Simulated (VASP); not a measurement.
SiO2 (quartz): the PBEsol mean ε∞ (DFPT) against the volume, with shape and ions relaxed at each volume; the volumes are scaled from 12.851 Å³/atom, which is the lowest in energy of those run, though not exactly the minimum of the energy curve. VASP (PAW), 520 eV cut-off, 6×6×5 Γ-centred mesh, Gaussian smearing of 0.010 eV, potentials Si O.  Fit the value as a straight line in ln V.

```tsv
V (Å³/atom)	PBEsol mean ε∞ (DFPT)
12.08	2.57
12.466	2.53
12.851	2.49
13.237	2.45
13.622	2.41
```

**Question.** Fit the rows as the text says and predict the value at 11.695.

**Answer.** The slope against ln V is -1.33. The line misses the rows by up to 0.00 and gives 2.61 at 11.695. The run gave 2.62, +0.01 from the line.

Left out are failed runs and those whose mesh is unfit for this quantity.

The compound is SiO2 in the quartz structure.
